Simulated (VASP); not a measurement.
A cell of MgS (rock salt) near equilibrium:

```xyz
2
Lattice="0.0000 2.6116 2.6116 2.6116 0.0000 2.6116 2.6116 2.6116 0.0000" Properties=species:S:1:pos:R:3 pbc="T T T"
Mg     0.0000     0.0000     0.0000
S      2.6116     2.6116     2.6116
```

The numbers are results of PBE GGA, VASP's PBE PAW potentials (set 64) (plane waves; VASP), not measurements.

```json
[
 {"run": "as it is", "ΔE (meV/atom)": "0.0", "σxx": "-0.02", "σyy": "-0.02", "σzz": "-0.02", "largest shear component, with its sign (GPa)": "0.00", "largest force (eV/Å)": "0.000", "gap (eV)": "2.75"},
 {"run": "after one change", "ΔE (meV/atom)": "15.7", "σxx": "-0.19", "σyy": "2.52", "σzz": "-0.19", "largest shear component, with its sign (GPa)": "0.00", "largest force (eV/Å)": "0.447", "gap (eV)": "2.76"}
]
```
Stress is in GPa, positive when the cell is compressed; gaps are those on the k-mesh, and 0.00 means metallic.

**Question.** Which change was made?
(A) atom 2 (S) moved by -0.075 Å along x
(B) atom 1 (Mg) moved by -0.150 Å along y
(C) isotropic strain of -1.5 %
(D) uniaxial strain of +1.0 % along x

**Answer.** B, atom 1 (Mg) moved by -0.150 Å along y

The compound is MgS in the rock salt structure.
